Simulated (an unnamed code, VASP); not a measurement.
# TaSbSe: VASP beside the unnamed code

File INCAR:

```
PREC = Accurate
ENCUT = 600
EDIFF = 1E-7
ISMEAR = 0
SIGMA = 0.1
LREAL = False
LASPH = True
NELM = 80
ALGO = Normal
ISIF = 3
LWAVE = False
LCHARG = False
GGA = PE
IBRION = 2
NSW = 90
EDIFFG = -0.04
```

File KPOINTS:

```
regular mesh
0
Gamma
  4 4 4
```

Contents of POSCAR:

```
TaSbSe
1.0
    4.1520331900      0.0000000000      0.0000000000
    0.0000000000      4.1520331900      0.0000000000
    0.0000000000      0.0000000000      5.2981060800
Ta Sb Se
1 1 1
Direct
    0.0000000000      0.0000000000      0.0000000000
    0.0000000000      0.0000000000      0.5000000000
    0.5000000000      0.5000000000      0.0000000000
```

Input for the unnamed code:

```yaml
crystal:
  lattice:
    - [4.15203319, 0.0, 0.0]
    - [0.0, 4.15203319, 0.0]
    - [0.0, 0.0, 5.29810608]
  atoms:
    - { symbol: Ta, position: [0.0, 0.0, 0.0] }
    - { symbol: Sb, position: [0.0, 0.0, 0.5] }
    - { symbol: Se, position: [0.5, 0.5, 0.0] }
basis:
  ecutwfc: 420
kpoints:
  mp_grid: { grid: [4, 4, 4] }
hamiltonian:
  xc: pbe
scf:
  occupations: { method: gaussian, width: 0.1 }
  lower_state_search: "off"
output:
  forces: true
  stress: true
  eigenvalues: true
relax:
  adjacent_minimum: "off"
  f_tol: 0.04
  max_steps: 70
  cell: { stress_tol: 0.4 }
```

Alike in both runs: task relaxation of cell and atoms; functional PBE; k mesh 4 × 4 × 4; occupations gaussian, width 0.1 eV; no spin polarisation.

|  | VASP | unnamed code |
| --- | --- | --- |
| version | VASP 6.6.1 | unnamed code |
| potentials or method | VASP PAW PBE potentials, release 64 (Ta_pv, Sb, Se) | scalar-relativistic, plane waves, PAW |
| plane-wave cutoff (eV) | 600 | 420 |
| valence electrons in the cell | 22 | 44 |

VASP gave:

```
gap on the k mesh at the Fermi level, each at its own relaxed structure (eV) : none
relaxed volume (Å³/atom)                                                     : 24.63
relaxed cell length with the largest relative difference (Å)                 : 3.618
energy change over the relaxation (meV/atom)                                 : -437
```

What did the unnamed code give for the same quantities?

gap on the k mesh at the Fermi level, each at its own relaxed structure (eV): none; relaxed volume (Å³/atom): 24.68; relaxed cell length with the largest relative difference (Å): 3.623; energy change over the relaxation (meV/atom): -440.

A gap of «none» marks a metal or a gap that the smearing closes. The two sets of potentials don't hold the same shells in valence.

Caveats: the k mesh is coarse (spacing up to 0.38 Å⁻¹), so the values aren't converged; the volume moved by over 15 %. The runs have no spin-orbit coupling, so splittings on Sb, Ta are missing.

Cost of the runs:

|  | VASP | unnamed code |
| --- | --- | --- |
| wall time | not given | 13 s |
| run on | 1 core | 1 thread |
| processor | Intel Xeon 6975P-C (Granite Rapids) | Intel Xeon Platinum 8488C (Sapphire Rapids) |
| launch command | `mpirun -np 1 vasp_std > vasp.out` | `dft run input.yaml --threads 1 --pin off --max-ram 2048MiB --backend cpu --events-out ev --progress --plain --runs-dir out` |

Each time is that of a single run on a shared host, so it is rough. The unnamed code's time covers its whole relaxation, of 6 steps. The unnamed code was a development build.
